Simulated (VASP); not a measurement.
# CrSnF6 (R-3) in VASP: single point with r2SCAN

Aim: the single point of CrSnF6 with r2SCAN.

Everything below comes from runs of VASP 6.6.1. Logs are shortened: lines on timing, memory, paths and dates and some standing lists are left out, and cuts for length are marked.

## (1) The crystal as given

Symmetry: R-3, No. 148, trigonal system. The conventional cell has a = 5.218 Å, b = 5.218 Å, c = 13.805 Å, α = 90.00°, β = 90.00°, γ = 120.00°. Cr (site symmetry -3) has 6 F at 2.36 Å as nearest neighbours. F (site symmetry 1) has 1 Sn at 1.99 Å as nearest neighbours. Sn (site symmetry -3) is surrounded by 6 F at 1.99 Å.

The cell was built by a generator and needn't be a form met in nature.

## (2) Single point, r2SCAN

File POSCAR:

```
CrSnF6
1.0
    5.2175455800      0.0000000000      0.0000000000
   -2.6087722900      4.5185287100      0.0000000000
   -2.6087722900      1.5061765700      4.6016929500
Cr F Sn
1 6 1
Direct
    0.5000000000      0.5000000000      0.5000000000
    0.4210000000      0.9810000000      0.2490000000
    0.0190000000      0.1910000000      0.2490000000
    0.8090000000      0.5790000000      0.2490000000
    0.5790000000      0.0190000000      0.7510000000
    0.9810000000      0.8090000000      0.7510000000
    0.1910000000      0.4210000000      0.7510000000
    0.0000000000      0.0000000000      0.0000000000
```

File INCAR.step1:

```
PREC = Accurate
ENCUT = 520
ISMEAR = 0
SIGMA = 0.0564
LREAL = False
LASPH = True
NELM = 100
NBANDS = 44
GGA = PE
ALGO = Normal
EDIFF = 1E-4
LWAVE = True
LCHARG = False
```

File INCAR.step2:

```
PREC = Accurate
ENCUT = 520
EDIFF = 1E-6
ISMEAR = 0
SIGMA = 0.0564
LREAL = False
LASPH = True
NELM = 100
ALGO = Normal
ISIF = 2
LWAVE = False
LCHARG = False
METAGGA = R2SCAN
LMIXTAU = True
NBANDS = 44
ISTART = 1
```

File KPOINTS:

```
regular mesh
0
Gamma
  4 4 4
```

Potentials or basis: VASP PAW PBE potentials, release 64 (Cr_pv, F, Sn_d).

The run is started by

```
$ cat potpaw_PBE.64/Cr_pv/POTCAR potpaw_PBE.64/F/POTCAR potpaw_PBE.64/Sn_d/POTCAR > POTCAR
$ cp INCAR.step1 INCAR
$ mpirun -np 1 vasp_std > vasp.out
$ cp INCAR.step2 INCAR
$ mpirun -np 1 vasp_std > vasp.out
```

OUTCAR:

```text
PREC = Accurate
   ENCUT = 520
   EDIFF = 1E-6
   ISMEAR = 0
   LREAL = False
   LASPH = True
   NELM = 100
   ISIF = 2
   METAGGA = R2SCAN
   ISTART = 1

 ion  position               nearest neighbor table
   1  0.500  0.500  0.500-   4 2.36   7 2.36   5 2.36   2 2.36   6 2.36   3 2.36
   2  0.421  0.981  0.249-   8 1.99   1 2.36
   3  0.019  0.191  0.249-   8 1.99   1 2.36
   4  0.809  0.579  0.249-   8 1.99   1 2.36
   5  0.579  0.019  0.751-   8 1.99   1 2.36
   6  0.981  0.809  0.751-   8 1.99   1 2.36
   7  0.191  0.421  0.751-   8 1.99   1 2.36
   8  0.000  0.000  0.000-   2 1.99   5 1.99   3 1.99   6 1.99   4 1.99   7 1.99

  LATTYP: Found a trigonal (rhomboedric) cell.
 ALAT       =     5.4999857656
 COS(alpha) =     0.5500340420

  Lattice vectors:

 A1 = (   0.0000000000,  -3.0123521400,   4.6016929500)
 A2 = (   2.6087732900,   1.5061765700,   4.6016929500)
 A3 = (  -2.6087722900,   1.5061765700,   4.6016929500)

Analysis of symmetry for initial positions (statically):
=====================================================================
 Subroutine PRICEL returns:
 Original cell was already a primitive cell.

 Routine SETGRP: Setting up the symmetry group for a
 trigonal (rhombohedral) supercell.

 Subroutine GETGRP returns: Found  6 space group operations
 (whereof  6 operations were pure point group operations)
 out of a pool of 12 trial point group operations.

The static configuration has the point symmetry S_6 .

Analysis of symmetry for dynamics (positions and initial velocities):
=====================================================================
 Subroutine PRICEL returns:
 Original cell was already a primitive cell.

 Routine SETGRP: Setting up the symmetry group for a
 trigonal (rhombohedral) supercell.

 Subroutine GETGRP returns: Found  6 space group operations
 (whereof  6 operations were pure point group operations)
 out of a pool of 12 trial point group operations.

The dynamic configuration has the point symmetry S_6 .

 Subroutine INISYM returns: Found  6 space group operations
 (whereof  6 operations are pure point group operations),
 and found     1 'primitive' translations

----------------------------------------------------------------------------------------

                                     Primitive cell

  volume of cell :     108.4878

  direct lattice vectors                    reciprocal lattice vectors
     5.217545580  0.000000000  0.000000000     0.191660999  0.110655467  0.072437087
    -2.608772290  4.518528710  0.000000000     0.000000000  0.221310976 -0.072437125
    -2.608772290  1.506176570  4.601692950     0.000000000  0.000000000  0.217311327

  length of vectors
     5.217545580  5.217546796  5.499985339     0.232864129  0.232864092  0.217311327

  position of ions in fractional coordinates (direct lattice)
     0.500000000  0.500000000  0.500000000
     0.421000000  0.981000000  0.249000000
     0.019000000  0.191000000  0.249000000
     0.809000000  0.579000000  0.249000000
     0.579000000  0.019000000  0.751000000
     0.981000000  0.809000000  0.751000000
     0.191000000  0.421000000  0.751000000
     0.000000000  0.000000000  0.000000000

  ion indices of the primitive-cell ions
   primitive index   ion index
                 1           1
                 2           2
                 3           3
                 4           4
                 5           5
                 6           6
                 7           7
                 8           8

----------------------------------------------------------------------------------------

 KPOINTS: regular mesh

Automatic generation of k-mesh.
 Grid dimensions read from file:
 generate k-points for:    4    4    4

 Generating k-lattice:

  Cartesian coordinates                     Fractional coordinates (reciprocal lattice)
     0.047915250  0.027663867  0.018109272     0.250000000  0.000000000  0.000000000
     0.000000000  0.055327744 -0.018109281     0.000000000  0.250000000  0.000000000
     0.000000000  0.000000000  0.054327832     0.000000000  0.000000000  0.250000000

  Length of vectors
     0.058216032  0.058216023  0.054327832

  Shift w.r.t. Gamma in fractional coordinates (k-lattice)
     0.000000000  0.000000000  0.000000000

 Subroutine IBZKPT returns following result:
 ===========================================

 Found     14 irreducible k-points:

 Following reciprocal coordinates:
            Coordinates               Weight
  0.000000  0.000000  0.000000      1.000000
  0.250000 -0.000000  0.000000      6.000000
  0.500000 -0.000000  0.000000      3.000000
  0.250000  0.250000  0.000000      6.000000
  0.500000  0.250000  0.000000      6.000000
  0.500000  0.250000  0.500000      6.000000
 -0.250000  0.250000 -0.000000      6.000000
  0.500000  0.500000  0.000000      3.000000
  0.000000  0.000000  0.250000      2.000000
  0.250000 -0.000000  0.250000      6.000000
  0.500000 -0.000000  0.250000      6.000000
  0.250000  0.500000  0.250000      6.000000
  0.250000 -0.250000  0.250000      6.000000
  0.000000  0.000000  0.500000      1.000000
   k-points           NKPTS =     14   k-points in BZ     NKDIM =     14   number of bands    NBANDS=     44
   number of dos      NEDOS =    301   number of ions     NIONS =      8
   total plane-waves  NPLWV =  67200
   dimension x,y,z NGX =    40 NGY =   40 NGZ =   42
   dimension x,y,z NGXF=    80 NGYF=   80 NGZF=   84
   ions per type =               1   6   1
   NGX,Y,Z   is equivalent  to a cutoff of  12.75, 12.75, 12.70 a.u.
   NGXF,Y,Z  is equivalent  to a cutoff of  25.49, 25.49, 25.39 a.u.
 SYSTEM =  unknown system
   PREC   = accura    normal or accurate (medium, high low for compatibility)
   ISTART =      1    job   : 0-new  1-cont  2-samecut
   ICHARG =      0    charge: 1-file 2-atom 10-const
   ISPIN  =      1    spin polarized calculation?
   LNONCOLLINEAR =      F non collinear calculations
   LSORBIT =      F    spin-orbit coupling
   LASPH  =      T    aspherical Exc in radial PAW
   ENCUT  =  520.0 eV  38.22 Ry    6.18 a.u.   9.70  9.70 10.23*2*pi/ulx,y,z
   NELM   =    100;   NELMIN=  2; NELMDL=  0     # of ELM steps
   EDIFF  = 0.1E-05   stopping-criterion for ELM
   LREAL  =      F    real-space projection
   EDIFFG = 0.1E-04   stopping-criterion for IOM
   NSW    =      0    number of steps for IOM
   IBRION =     -1    ionic relax: 0-MD 1-quasi-New 2-CG
   NFREE  =      0    steps in history (QN), initial steepest desc. (CG)
   ISIF   =      2    stress and relaxation
   ISYM   =      2    0-nonsym 1-usesym 2-fastsym
   POTIM  = 0.5000    time-step for ionic-motion
   TEBEG  =    0.0;   TEEND  =   0.0 temperature during run
   PSTRESS=    0.0 pullay stress
   NELECT =      68.0000    total number of electrons
   NUPDOWN=      -1.0000    fix difference up-down
   EMIN   =  10.00;   EMAX   =-10.00  energy-range for DOS
   EFERMI =   0.00;   METHOD = LEGACY
   ISMEAR =     0;   SIGMA  =   0.06  broadening in eV -4-tet -1-fermi 0-gaus
   EFERMI_NEDOS =   21; number of points for ismear=-14 and -15
   IALGO  =     38    algorithm
   IMIX   =      4    mixing-type and parameters
     AMIX     =   0.40;   BMIX     =  1.00
     AMIX_MAG =   1.60;   BMIX_MAG =  1.00
  volume/ion in A,a.u.               =      13.56        91.51
  Fermi-wavevector in a.u.,A,eV,Ry     =   1.401041  2.647583 26.707089  1.962916
  Thomas-Fermi vector in A             =   2.523942
   LORBIT       =      0    0 simple, 1 ext, 2 COOP (PROOUT), +10 PAW based schemes
   METAGGA = R2SCAN    functional components
   LHFCALC =     F    Hartree Fock is set to
   AEXX    =    0.0000 exact exchange contribution
   IVDW    =     0    specifies the selected vdW correction
   LEPSILON=     F    determine dielectric tensor
   LRPA    =     F    only Hartree local field effects (RPA)
 non-spin polarized calculation
 Gauss-broadening in eV      SIGMA  =   0.06
  energy-cutoff  :      520.00
  volume of cell :      108.49
 maximum number of plane-waves:      2940
 NGX is ok and might be reduce to    40
   NGX = 19   NGY = 19   NGZ = 21

 number of electron      67.9999993 magnetization

 Free energy of the ion-electron system (eV)
  ---------------------------------------------------
  ext. energy  EPLUGINS =         0.00000000
  ---------------------------------------------------
  free energy    TOTEN  =       -74.76022829 eV

  energy without entropy =      -74.76022829  energy(sigma->0) =      -74.76022829

 E-fermi :   2.6656     XC(G=0): -10.2489

 val. band max:        2.4066441461   @ k =   0.0000   0.0000   0.0000
 cond. band min:       3.1331897900   @ k =   0.0000   0.0000   0.5000
 fundamental gap:      0.7265456440
 Fermi energy:         2.6656493477

 k-point     1 :       0.0000    0.0000    0.0000
  band No.  band energies     occupation
      1     -42.1842      2.00000
      2     -41.9205      2.00000
      3     -41.9205      2.00000
      4     -23.1157      2.00000
      5     -23.1157      2.00000
      6     -23.1047      2.00000
[... 36 lines left out ...]
     43      11.7346      0.00000
     44      12.5267      0.00000

 k-point     2 :       0.2500   -0.0000    0.0000
  band No.  band energies     occupation
      1     -42.1842      2.00000
      2     -41.9206      2.00000
      3     -41.9205      2.00000
      4     -23.1397      2.00000
      5     -23.1062      2.00000
      6     -22.9937      2.00000
[... 36 lines left out ...]
     43      11.7004      0.00000
     44      12.3077      0.00000

 k-point     3 :       0.5000   -0.0000    0.0000
  band No.  band energies     occupation
      1     -42.1842      2.00000
      2     -41.9206      2.00000
      3     -41.9205      2.00000
      4     -23.1633      2.00000
      5     -23.0966      2.00000
      6     -22.8065      2.00000
[... 506 lines left out ...]
     43      10.9050      0.00000
     44      12.4357      0.00000

 k-point    14 :       0.0000    0.0000    0.5000
  band No.  band energies     occupation
      1     -42.1843      2.00000
      2     -41.9205      2.00000
      3     -41.9205      2.00000
      4     -23.0146      2.00000
      5     -23.0146      2.00000
      6     -22.8490      2.00000
[... 36 lines left out ...]
     43      11.6401      0.00000
     44      11.8121      0.00000

------------------------ aborting loop because EDIFF is reached ----------------------------------------

  FORCE on cell =-STRESS in cart. coord.  units (eV):
  Direction    XX          YY          ZZ          XY          YZ          ZX
  --------------------------------------------------------------------------------------
  -------------------------------------------------------------------------------------
  Total       -6.2916539     -6.2916586     -2.8452061      0.0000873     -0.0000002     -0.0000002
  in kB      -92.9168483    -92.9169179    -42.0187738      0.0012887     -0.0000030     -0.0000030
  external PRESSURE =     -75.9508467 kB  Pullay stress =       0.0000000 kB

 VOLUME and BASIS-vectors are now :
 -----------------------------------------------------------------------------
  energy-cutoff  :      520.00
  volume of cell :      108.49
      direct lattice vectors                 reciprocal lattice vectors
     5.217545580  0.000000000  0.000000000     0.191660999  0.110655467  0.072437087
    -2.608772290  4.518528710  0.000000000     0.000000000  0.221310976 -0.072437125
    -2.608772290  1.506176570  4.601692950     0.000000000  0.000000000  0.217311327

 POSITION                                       TOTAL-FORCE (eV/Angst)
 -----------------------------------------------------------------------------------
      0.00000      3.01235      2.30085         0.000000      0.000000      0.000000
     -1.01220      4.80771      1.14582         0.507528     -1.336058      0.278164
     -1.04873      1.23808      1.14582         0.903296      1.107561      0.278164
      2.06093      2.99127      1.14582        -1.410824      0.228497      0.278164
      1.01220      1.21699      3.45587        -0.507528      1.336058     -0.278164
      1.04873      4.78663      3.45587        -0.903296     -1.107561     -0.278164
     -2.06093      3.03344      3.45587         1.410824     -0.228497     -0.278164
      0.00000      0.00000      0.00000         0.000000      0.000000      0.000000
 -----------------------------------------------------------------------------------
    total drift:                                0.000000      0.000000      0.000000

  FREE ENERGIE OF THE ION-ELECTRON SYSTEM (eV)
  ---------------------------------------------------
  free  energy   TOTEN  =       -74.7602282936 eV

  energy  without entropy=      -74.7602282936  energy(sigma->0) =      -74.76022829
```

It took 4.1 min on 1 thread of Intel Xeon Platinum 8488C (Sapphire Rapids), shared host; peak memory 0.3 GiB.

What came out:

* Free energy: -74.7602 eV
* Pressure: -7.6 GPa
* Largest force: 1.456 eV/Å
* Band gap on the k mesh: 0.73 eV, indirect (least direct gap 0.76 eV)

Forces on the atoms (eV/Å):
```
Cr   0.000  0.000  0.000
F    0.508 -1.336  0.278
F    0.903  1.108  0.278
F   -1.411  0.228  0.278
F   -0.508  1.336 -0.278
F   -0.903 -1.108 -0.278
F    1.411 -0.228 -0.278
Sn   0.000  0.000  0.000
```

Levels at points of the mesh, in eV from the valence-band top:
| k point | band 32 | band 33 | band 34 | band 35 | band 36 | band 37 |
| --- | --- | --- | --- | --- | --- | --- |
| (0.00, 0.00, 0.00) | -3.69 | 0.00 | 0.00 | 0.78 | 1.53 | 1.53 |
| (0.50, 0.00, 0.00) | -3.68 | -0.13 | -0.06 | 0.75 | 1.45 | 1.53 |
| (0.50, 0.50, 0.00) | -3.73 | -0.13 | -0.08 | 0.73 | 1.39 | 1.54 |
| (0.00, 0.00, 0.50) | -3.71 | -0.03 | -0.03 | 0.73 | 1.48 | 1.48 |

Caveat: the PAW data sets were made with another functional, which shifts forces and pressure a little; spin-orbit coupling is left out, which moves the levels of the heavy elements. r2SCAN opens gaps a little over a GGA but as a rule still falls short of measured ones.
